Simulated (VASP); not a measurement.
Consider the following.

```yaml
crystal:
  lattice:
    - [4.02128, -2.17100, -0.00187]
    - [4.02128, 2.17100, -0.00187]
    - [2.82710, 0.00000, 3.56772]
  atoms:
    - { symbol: Sb, position: [0.23296, 0.23296, 0.23296] }
    - { symbol: Sb, position: [0.76704, 0.76704, 0.76704] }
```

Level of theory: PBE GGA, VASP's PBE PAW potentials (set 64) (plane waves; VASP). Run with 480 eV cut-off, 8×8×8 Γ-centred mesh, Gaussian smearing of 0.050 eV, potentials Sb.

Give the force on each atom (eV/Å).

```csv
atom,Fx,Fy,Fz
Sb1,0.064,0.000,0.053
Sb2,-0.064,0.000,-0.053
```

Give the stress tensor in GPa (positive for a compressed cell).

```
0.66  0.00  0.18
0.00  1.49  0.00
0.18  0.00  1.31
```
The pressure is its mean diagonal, 1.15 GPa.

The compound is Sb in the a7 structure. This cell was strained or had an atom moved on purpose.
